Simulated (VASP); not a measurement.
These are r2SCAN meta-GGA, VASP's PBE PAW potentials (set 64) (plane waves; VASP 6.6.1) values and carry that method's errors.

Input for VASP

**INCAR**
```
! general
SYSTEM   =  InAs
PREC     =  Accurate
ENCUT    =  520
LREAL    =  .FALSE.
LASPH    =  .TRUE.

! electronic loop
EDIFF    =  1E-6
NELM     =  100
ALGO     =  Normal
LMAXMIX  =  4
LMIXTAU  =  .TRUE.

! smearing
ISMEAR   =  0
SIGMA    =  0.05

! functional
METAGGA  =  R2SCAN

! ions
IBRION   =  2
NSW      =  60
ISIF     =  3
EDIFFG   =  -0.01

! output
LWAVE    =  .FALSE.
LCHARG   =  .FALSE.
```

### POSCAR
```
InAs
1.0
  0.0000000000   3.0548384280   3.0548384280
  3.0548384280   0.0000000000   3.0548384280
  3.0548384280   3.0548384280   0.0000000000
In As
1 1
Cart
  0.0000000000   0.0000000000   0.0000000000
  1.5274192140   1.5274192140   1.5274192140
```

### KPOINTS
```
Automatic mesh
0
Gamma
7 7 7
0 0 0
```

POTCAR, in this order: In_d As (PBE.64 set). Program: vasp_std.

Q: What will the output report for the number of irreducible k-points (NKPTS), largest plane-wave count, number of space-group operations, FFT grid (NGX, NGY, NGZ)?

A: 
```json
{
 "number of irreducible k-points (NKPTS)": "20",
 "largest_plane_wave_count": "1550",
 "number_of_space_group_operations": "24",
 "FFT grid (NGX, NGY, NGZ)": "32 × 32 × 32"
}
```

The compound is InAs in the zinc blende structure. It was relaxed first. The start is the result of an earlier pass.
